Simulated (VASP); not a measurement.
# Driving VASP from ASE on SiNi, part 2 of 4

Do ASE scripts that read SiNi from different structure formats give one answer, and do several routes find one equilibrium volume? All runs use r2SCAN. Left out of this account: 1 further run (fields: a reference on another mesh). The start is a computed cell from the Materials Project.

VASP 6.6.1; r2SCAN, spin-polarised from a ferromagnetic start; plane waves and PAW (Si, Ni).

So far. Step 2 (Self-consistent run (r2SCAN, through ASE)): The pressure is -0.05 GPa and the largest force 0.033 eV/Å, so the cell is not at a minimum at these settings.

**3. A single point (r2SCAN, through ASE)**

The single point through ASE, with the structure read from a CIF with its space group. The mesh changes to 8×7×5, so this is no clean test of the format.

run.py

```python
import numpy as np
from ase.calculators.vasp import Vasp
from ase.io import read
from ase.dft.bandgap import bandgap

atoms = read('SiNi.cif')

calc = Vasp(
    xc='r2scan',
    pp='PBE',
    prec='Accurate',
    encut=400,
    ediff=1e-06,
    nelm=100,
    ismear=-1,
    sigma=0.05,
    lreal=False,
    algo='Normal',
    lasph=True,
    nbands=24,
    ispin=2,
    lmaxmix=4,
    lorbit=11,
    lwave=False,
    lcharg=False,
    kpar=4,
    isif=2,
    pp_version='64',
    setups={'Si': '', 'Ni': ''},
    kpts=(8, 7, 5),
    gamma=True,
    txt='vasp.out',
    magmom=[0.0, 0.0, 1.0, 1.0],
)
atoms.calc = calc

print("energy (eV):", round(atoms.get_potential_energy(), 6))
print("Fermi level (eV):", round(calc.get_fermi_level(), 4))
print("forces (eV/A):")
print(np.round(atoms.get_forces(), 4))
print("stress (GPa, Voigt, tension positive):", np.round(atoms.get_stress() * 160.21766, 3))
print("magnetic moment (muB):", round(atoms.get_magnetic_moment(), 3))
gap, p1, p2 = bandgap(calc, direct=False)
print("gap on the mesh (eV):", round(gap, 4))
```

SiNi.cif

```cif
data_SiNi
_cell_length_a 2.94277066
_cell_length_b 3.28032554
_cell_length_c 4.67744676
_cell_angle_alpha 90.00000000
_cell_angle_beta 90.00000000
_cell_angle_gamma 90.00000000
_space_group_name_H-M_alt 'Pmmn'
_space_group_name_Hall 'P 2 2ab -1ab'
_space_group_IT_number 59
loop_
_space_group_symop_operation_xyz
'x,y,z'
'-x,-y,z'
'x+1/2,-y+1/2,-z'
'-x+1/2,y+1/2,-z'
'-x+1/2,-y+1/2,-z'
'x+1/2,y+1/2,-z'
'-x,y,z'
'x,-y,z'
loop_
_atom_site_label
_atom_site_type_symbol
_atom_site_symmetry_multiplicity
_atom_site_Wyckoff_symbol
_atom_site_fract_x
_atom_site_fract_y
_atom_site_fract_z
_atom_site_occupancy
Si1 Si 2 a 0.0000000000 0.0000000000 0.1568568400 1
Ni1 Ni 2 a 0.0000000000 0.0000000000 0.6575044100 1
```

The projector-augmented-wave data sets are Si and Ni (PBE family, release 64).

Launch:

```bash
export ASE_VASP_COMMAND="mpirun -np 4 vasp_std"
python run.py
```

What it wrote:

```text
energy (eV): -43.117128
Fermi level (eV): 11.686
forces (eV/A):
[[ 0.      0.     -0.0148]
 [ 0.      0.      0.0148]
 [ 0.      0.     -0.0236]
 [ 0.      0.      0.0236]]
stress (GPa, Voigt, tension positive): [ 0.332 -0.726  0.302 -0.    -0.    -0.   ]
magnetic moment (muB): 0.0
gap on the mesh (eV): 0.0
```

Elapsed: 39 s, on 4 MPI ranks of Intel Xeon 6975P-C (Granite Rapids), shared host; peak memory 0.77 GiB; 2.5 min of CPU time.

The INCAR that ASE wrote:

```
ENCUT = 400.000000
SIGMA = 0.050000
EDIFF = 1.00e-06
ALGO = Normal
METAGGA = R2SCAN
PREC = Accurate
ISIF = 2
ISMEAR = -1
ISPIN = 2
KPAR = 4
LMAXMIX = 4
LORBIT = 11
NBANDS = 24
NELM = 100
MAGMOM = 2*0.0000 2*1.0000
LASPH = .TRUE.
LCHARG = .FALSE.
LWAVE = .FALSE.
LREAL = .FALSE.
```

ASE turned this into the KPOINTS:

```
KPOINTS created by Atomic Simulation Environment
0
Gamma
8 7 5
0 0 0
```

VASP's own log, vasp.out:

```text
[banner, memory and clock lines left out]
running    4 mpi-ranks, on    1 nodes
 distrk:  each k-point on    1 cores,    4 groups
 distr:  one band on    1 cores,    1 groups

 POSCAR found type information on POSCAR SiNi
 POSCAR found :  2 types and       4 ions
 [... a notice as in an earlier step ...]

 LDA part: xc-table for (None), standard interpolation
 POSCAR, INCAR and KPOINTS ok, starting setup
 FFT: planning ... GRIDC
 FFT: planning ... GRID_SOFT
 FFT: planning ... GRID
 WAVECAR not read
 entering main loop
       N       E                     dE             d eps       ncg     rms          rms(c)
DAV:   1     0.105265521354E+03    0.10527E+03   -0.10568E+04  5792   0.118E+03
DAV:   2    -0.421186562493E+02   -0.14738E+03   -0.13717E+03  5928   0.250E+02
DAV:   3    -0.490660852592E+02   -0.69474E+01   -0.68213E+01  7264   0.649E+01
DAV:   4    -0.491895142552E+02   -0.12343E+00   -0.12335E+00  6448   0.802E+00
DAV:   5    -0.491933264962E+02   -0.38122E-02   -0.38120E-02  7560   0.144E+00    0.207E+01
DAV:   6    -0.501333278852E+02   -0.94000E+00   -0.46329E+01  6864   0.129E+02    0.246E+01
DAV:   7    -0.430851423395E+02    0.70482E+01   -0.15328E+01  6904   0.775E+01    0.486E+00
DAV:   8    -0.431552845540E+02   -0.70142E-01   -0.13581E+00  8536   0.140E+01    0.326E+00
DAV:   9    -0.431187651446E+02    0.36519E-01   -0.16285E-01  8272   0.600E+00    0.499E-01
DAV:  10    -0.431205817492E+02   -0.18166E-02   -0.77356E-03  8552   0.850E-01    0.256E-01
DAV:  11    -0.431207402854E+02   -0.15854E-03   -0.52697E-04  7440   0.231E-01    0.153E-01
DAV:  12    -0.431209162151E+02   -0.17593E-03   -0.34662E-04  7312   0.176E-01    0.548E-02
DAV:  13    -0.431209593179E+02   -0.43103E-04   -0.60220E-05  6656   0.514E-02    0.181E-02
DAV:  14    -0.431209634041E+02   -0.40862E-05   -0.49448E-06  7040   0.163E-02    0.648E-03
DAV:  15    -0.431209661900E+02   -0.27859E-05   -0.33795E-06  6200   0.120E-02    0.511E-03
DAV:  16    -0.431209668349E+02   -0.64486E-06   -0.74074E-07  4536   0.798E-03
   1 F= -.43120967E+02 E0= -.43117128E+02  d E =-.767836E-02  mag=     0.0001
```

Parts of OUTCAR (step 3):

```text
 Found     60 irreducible k-points:

   k-points           NKPTS =     60   k-points in BZ     NKDIM =     60   number of bands    NBANDS=     24

   NELECT =      28.0000    total number of electrons

 E-fermi :  11.6860

 spin component 1
 k-point     1 :       0.0000    0.0000    0.0000
  band No.  band energies     occupation
    ...
     10       8.8552      1.00000
     11       9.2298      1.00000
     12       9.5687      1.00000
     13       9.6154      1.00000
     14      10.2347      1.00000
     15      13.0257      0.00000
     16      14.7033      0.00000
     17      17.1564      0.00000
     18      17.6056      0.00000
     19      19.4675      0.00000
    ...

 k-point     2 :       0.1250    0.0000    0.0000
  band No.  band energies     occupation
    ...
     11       9.1348      1.00000
     12       9.3045      1.00000
     13       9.5292      1.00000
     14      11.0394      1.00000
     15      11.5957      0.85889
     16      14.8996      0.00000
     17      17.3885      0.00000
     18      17.8854      0.00000
     19      18.6337      0.00000
     20      20.1700      0.00000
    ...

 k-point     3 :       0.2500    0.0000    0.0000
  band No.  band energies     occupation
    ...
     10       8.5282      1.00000
     11       9.1444      1.00000
     12       9.2860      1.00000
     13       9.6635      1.00000
     14      10.5043      1.00000
     15      12.2352      0.00002
     16      15.3951      0.00000
     17      15.6514      0.00000
     18      16.5318      0.00000
     19      17.8833      0.00000
    ...

 k-point     4 :       0.3750    0.0000    0.0000
  band No.  band energies     occupation
    ...
     10       8.8313      1.00000
     11       8.9049      1.00000
     12       9.2154      1.00000
     13       9.8510      1.00000
     14      10.1561      1.00000
     15      13.6372      0.00000
     16      14.0845      0.00000
     17      14.3506      0.00000
     18      16.6820      0.00000
     19      17.1440      0.00000
    ...

  Total       -0.0934670      0.2046345     -0.0852247      0.0000000      0.0000000      0.0000000
  in kB       -3.3165520      7.2611805     -3.0240825      0.0000000      0.0000000      0.0000000
  external PRESSURE =       0.3068487 kB  Pullay stress =       0.0000000 kB

 POSITION                                       TOTAL-FORCE (eV/Angst)
 -----------------------------------------------------------------------------------
      0.00000      0.00000      0.73369         0.000000      0.000000     -0.014788
      1.47139      1.64016      3.94376         0.000000      0.000000      0.014788
      0.00000      0.00000      3.07544         0.000000      0.000000     -0.023648
      1.47139      1.64016      1.60200         0.000000      0.000000      0.023648
 -----------------------------------------------------------------------------------
    total drift:                               -0.000000      0.000000      0.000000

  FREE ENERGIE OF THE ION-ELECTRON SYSTEM (eV)
  ---------------------------------------------------
  free  energy   TOTEN  =       -43.1209668349 eV

  energy  without entropy=      -43.1132884731  energy(sigma->0) =      -43.11712765

 total charge
# of ion       s       p       d       tot
------------------------------------------
    1        0.735   0.882   0.000   1.617
    2        0.735   0.882   0.000   1.617
    3        0.497   0.652   8.489   9.637
    4        0.497   0.652   8.489   9.637
--------------------------------------------------
tot          2.464   3.067  16.977  22.509

 magnetization (x)
# of ion       s       p       d       tot
------------------------------------------
    1        0.000   0.000   0.000   0.000
    2        0.000   0.000   0.000   0.000
    3       -0.000  -0.000   0.000   0.000
    4       -0.000  -0.000   0.000   0.000
--------------------------------------------------
tot          0.000   0.000   0.000   0.000

[... 7 parts as in an earlier step ...]

[... 10 further parts left out ...]
```

The k-mesh is coarse for a metal.

Numbers from this step:

| Property | Result |
| --- | --- |
| irreducible k-points | 60 |
| free energy (TOTEN) | -43.12 eV |
| energy at zero smearing | -43.12 eV |
| Fermi energy | 11.69 eV |
| pressure | 0.03068 GPa |

The energy lies -4.03 meV an atom from the first script, on another mesh.

**4. Relaxing cell and atoms (r2SCAN, through ASE)**

The start need not lie at this functional's minimum. ISIF = 3 frees volume, shape and positions, and EDIFFG sets the threshold on forces and stress at which the search stops.

run.py, as its differences from that of step 3:

```diff
@@ -3,3 +3,2 @@
 from ase.io import read
-from ase.dft.bandgap import bandgap
 
@@ -26,6 +25,9 @@
     kpar=4,
-    isif=2,
+    ibrion=2,
+    nsw=60,
+    isif=3,
+    ediffg=-0.01,
     pp_version='64',
     setups={'Si': '', 'Ni': ''},
-    kpts=(8, 7, 5),
+    kpts=(10, 9, 7),
     gamma=True,
@@ -42,3 +44,5 @@
 print("magnetic moment (muB):", round(atoms.get_magnetic_moment(), 3))
-gap, p1, p2 = bandgap(calc, direct=False)
-print("gap on the mesh (eV):", round(gap, 4))
+print("cell (A, degrees):", np.round(atoms.cell.cellpar(), 4))
+print("volume (A^3):", round(atoms.get_volume(), 4))
+print("positions:")
+print(np.round(atoms.get_scaled_positions(), 5))
```

SiNi.cif

```cif
data_SiNi
_cell_length_a 2.94277066
_cell_length_b 3.28032554
_cell_length_c 4.67744676
_cell_angle_alpha 90.00000000
_cell_angle_beta 90.00000000
_cell_angle_gamma 90.00000000
_space_group_name_H-M_alt 'P1'
_space_group_name_Hall 'P 1'
_space_group_IT_number 1
loop_
_space_group_symop_operation_xyz
'x,y,z'
loop_
_atom_site_label
_atom_site_type_symbol
_atom_site_symmetry_multiplicity
_atom_site_Wyckoff_symbol
_atom_site_fract_x
_atom_site_fract_y
_atom_site_fract_z
_atom_site_occupancy
Si1 Si 1 a 0.0000000000 0.0000000000 0.1568568400 1
Si2 Si 1 a 0.5000000000 0.5000000000 0.8431431600 1
Ni1 Ni 1 a 0.0000000000 0.0000000000 0.6575044100 1
Ni2 Ni 1 a 0.5000000000 0.5000000000 0.3424955900 1
```

What it wrote:

```text
energy (eV): -43.101101
Fermi level (eV): 11.6035
forces (eV/A):
[[ 0.      0.     -0.0095]
 [ 0.      0.      0.0095]
 [ 0.      0.     -0.004 ]
 [ 0.      0.      0.004 ]]
stress (GPa, Voigt, tension positive): [ 0.027  0.131  0.113 -0.    -0.    -0.   ]
magnetic moment (muB): -0.0
cell (A, degrees): [ 2.9438  3.279   4.675  90.     90.     90.    ]
volume (A^3): 45.1271
positions:
[[0.      0.      0.15702]
 [0.5     0.5     0.84298]
 [0.      0.      0.65709]
 [0.5     0.5     0.34291]]
```

The job ended after 2.5 min (4 MPI ranks; peak memory 0.97 GiB; 9.8 min of CPU time).

The INCAR that ASE wrote:

```
ENCUT = 400.000000
SIGMA = 0.050000
EDIFF = 1.00e-06
EDIFFG = -1.00e-02
ALGO = Normal
METAGGA = R2SCAN
PREC = Accurate
IBRION = 2
ISIF = 3
ISMEAR = -1
ISPIN = 2
KPAR = 4
LMAXMIX = 4
LORBIT = 11
NBANDS = 24
NELM = 100
NSW = 60
MAGMOM = 2*0.0000 2*1.0000
LASPH = .TRUE.
LCHARG = .FALSE.
LWAVE = .FALSE.
LREAL = .FALSE.
```

ASE turned this into the KPOINTS:

```
KPOINTS created by Atomic Simulation Environment
0
Gamma
10 9 7
0 0 0
```

vasp.out:

```text
[... set-up lines as in an earlier step ...]
 entering main loop
       N       E                     dE             d eps       ncg     rms          rms(c)
[... 16 cycles as in an earlier step ...]
   1 F= -.43104976E+02 E0= -.43100995E+02  d E =-.431050E+02  mag=     0.0001
 curvature:   0.00 expect dE= 0.000E+00 dE for cont linesearch  0.000E+00
 trial: gam= 0.00000 g(F)=  0.121E-03 g(S)=  0.312E-04 ort = 0.000E+00 (trialstep = 0.100E+01)
 search vector abs. value=  0.152E-03
 bond charge predicted
       N       E                     dE             d eps       ncg     rms          rms(c)
DAV:   1    -0.431051215313E+02   -0.14600E-03   -0.24979E-02 12832   0.967E-01    0.926E-02
DAV:   2    -0.431051716091E+02   -0.50078E-04   -0.10156E-03 15752   0.499E-01    0.802E-02
DAV:   3    -0.431050756075E+02    0.96002E-04   -0.35361E-04 13936   0.341E-01    0.303E-02
DAV:   4    -0.431050679778E+02    0.76297E-05   -0.21655E-05 16504   0.582E-02    0.851E-03
DAV:   5    -0.431050671997E+02    0.77815E-06   -0.15372E-06  8904   0.155E-02
   2 F= -.43105067E+02 E0= -.43101095E+02  d E =-.910496E-04  mag=     0.0000
[...]
3 F= -.43105070E+02 E0= -.43101101E+02  d E =-.942340E-04  mag=    -0.0000
[...]
4 F= -.43105071E+02 E0= -.43101101E+02  d E =-.949257E-04  mag=     0.0000
 curvature:  -0.87 expect dE=-0.534E-03 dE for cont linesearch -0.127E-04
 ZBRENT: bracketing found
 ZBRENT: interpolating
 opt :   1.2261  next Energy=   -43.105070 (dE=-0.943E-04)
 bond charge predicted
       N       E                     dE             d eps       ncg     rms          rms(c)
DAV:   1    -0.431050704298E+02    0.49405E-07   -0.10255E-04 12560   0.575E-02    0.360E-03
DAV:   2    -0.431050704996E+02   -0.69885E-07   -0.24262E-06  8768   0.217E-02
   5 F= -.43105070E+02 E0= -.43101101E+02  d E =-.943496E-04  mag=    -0.0000
 curvature:  -0.00 expect dE=-0.134E-06 dE for cont linesearch -0.126E-07
 trial: gam= 0.10424 g(F)=  0.102E-04 g(S)=  0.295E-04 ort = 0.238E-04 (trialstep = 0.105E+01)
 search vector abs. value=  0.463E-04
 reached required accuracy - stopping structural energy minimisation
```

Parts of OUTCAR (step 4):

```text
 Found    120 irreducible k-points:

   NELECT =      28.0000    total number of electrons

 E-fermi :  11.6035

 spin component 1
 k-point     1 :       0.0000    0.0000    0.0000
  band No.  band energies     occupation
    ...
     10       8.8400      1.00000
     11       9.2145      1.00000
     12       9.5554      1.00000
     13       9.6048      1.00000
     14      10.2380      1.00000
     15      13.0165      0.00000
     16      14.7138      0.00000
     17      17.1790      0.00000
     18      17.6007      0.00000
     19      19.4736      0.00000
    ...

 k-point     2 :       0.1000    0.0000    0.0000
  band No.  band energies     occupation
    ...
     10       9.0650      1.00000
     11       9.1230      1.00000
     12       9.2749      1.00000
     13       9.5234      1.00000
     14      10.8254      1.00000
     15      11.9505      0.00097
     16      14.8404      0.00000
     17      17.3287      0.00000
     18      18.3459      0.00000
     19      18.7762      0.00000
    ...

 k-point     3 :       0.2000    0.0000    0.0000
  band No.  band energies     occupation
    ...
     10       8.5475      1.00000
     11       9.2369      1.00000
     12       9.2389      1.00000
     13       9.5669      1.00000
     14      10.7735      1.00000
     15      11.7348      0.06740
     16      15.1984      0.00000
     17      16.5063      0.00000
     18      17.3862      0.00000
     19      17.7156      0.00000
    ...

 k-point     4 :       0.3000    0.0000    0.0000
  band No.  band energies     occupation
    ...
     10       8.6232      1.00000
     11       9.0152      1.00000
     12       9.2724      1.00000
     13       9.7322      1.00000
     14      10.3208      1.00000
     15      12.7707      0.00000
     16      14.9197      0.00000
     17      15.2497      0.00000
     18      16.1737      0.00000
     19      17.8783      0.00000
    ...

  Total       -0.0076806     -0.0370303     -0.0319097      0.0000000      0.0000000      0.0000000
  in kB       -0.2726891     -1.3147122     -1.1329100      0.0000000      0.0000000      0.0000000
  external PRESSURE =      -0.9067704 kB  Pullay stress =       0.0000000 kB

  energy-cutoff  :      400.00
  volume of cell :       45.13
      direct lattice vectors                 reciprocal lattice vectors
     2.943830891  0.000000000  0.000000000     0.339693426  0.000000000  0.000000000
     0.000000000  3.279041530  0.000000000     0.000000000  0.304967165  0.000000000
     0.000000000  0.000000000  4.674957619     0.000000000  0.000000000  0.213905682

 POSITION                                       TOTAL-FORCE (eV/Angst)
 -----------------------------------------------------------------------------------
      0.00000      0.00000      0.73408         0.000000      0.000000     -0.009474
      1.47192      1.63952      3.94087         0.000000      0.000000      0.009474
      0.00000      0.00000      3.07186         0.000000      0.000000     -0.003962
      1.47192      1.63952      1.60309         0.000000      0.000000      0.003962
 -----------------------------------------------------------------------------------
    total drift:                               -0.000000      0.000000     -0.000000

  FREE ENERGIE OF THE ION-ELECTRON SYSTEM (eV)
  ---------------------------------------------------
  free  energy   TOTEN  =       -43.1050704996 eV

  energy  without entropy=      -43.0971324311  energy(sigma->0) =      -43.10110147

 reached required accuracy - stopping structural energy minimisation

 total charge
# of ion       s       p       d       tot
------------------------------------------
    1        0.734   0.883   0.000   1.617
    2        0.734   0.883   0.000   1.617
    3        0.498   0.657   8.483   9.638
    4        0.498   0.657   8.483   9.638
--------------------------------------------------
tot          2.465   3.079  16.966  22.509

 magnetization (x)
# of ion       s       p       d       tot
------------------------------------------
    1       -0.000  -0.000   0.000  -0.000
    2       -0.000  -0.000   0.000  -0.000
    3       -0.000  -0.000   0.000   0.000
    4       -0.000  -0.000   0.000   0.000
--------------------------------------------------
tot         -0.000  -0.000   0.000   0.000

[... 8 parts as in an earlier step ...]

[... 4 further parts left out ...]
```

The run keeps the 8 symmetry operations of its start, so it cannot find a distortion of lower symmetry.

No atom moved by 0.005 Å in the relaxation.

This step gave:

```yaml
irreducible_k_points: 120
free_energy_toten: -43.11 eV
energy_at_zero_smearing: -43.10 eV
fermi_energy: 11.60 eV
pressure: -0.09068 GPa
scf_cycles_over_all_ionic_steps: 29
```

It ends with a largest force of 0.009 eV/Å and a pressure of -0.09 GPa.

[end of part 2 of 4]

[Lines on the potential files, build, host, timing and source positions are cut from VASP's logs without a mark.]

[Logs are printed without paths, hosts, clocks, repeated set-up lines and the standing remarks that a program may print on its own settings, such as how far it seeks lower states.]

[Hosts, paths, dates, database ids (printed as entryN), source tags and the programs' standing remarks are cut or masked in the printed files.]

[A measured line is paired with the nearest computed mode of its activity, which favours agreement.]

[In band tables of VASP the shares of atoms and orbitals are scaled to a sum of 1 inside the atoms' spheres.]
